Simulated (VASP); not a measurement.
Given:

```yaml
crystal:
  lattice:
    - [0.00000, 3.29472, 3.29472]
    - [3.29472, 0.00000, 3.29472]
    - [3.29472, 3.29472, 0.00000]
  atoms:
    - { symbol: Mg, position: [0.00000, 0.00000, 0.00000] }
    - { symbol: Te, position: [0.25000, 0.25000, 0.25000] }
```

Computed with vdW-DF2, VASP's PBE PAW potentials (set 64) (plane waves; VASP 6.6.1). Numerical set-up: 520 eV cut-off, Gaussian smearing of 0.050 eV, potentials Mg Te.

Unless said otherwise, spin-orbit coupling is left out, though it shifts the bands of the heavy elements here.

**Question.** Estimate the band gap (along the path) with the smallest direct gap where there is one.

**Answer.** 
The band gap (along the path) is 2.09 eV and the smallest direct gap (along the path) is 2.09 eV.

Total energies compare only between runs with the same potentials, cut-off and functional.

The compound is MgTe in the zinc blende structure, whereas wurtzite is the usual form. It was relaxed first, which changed the volume by +8 %.
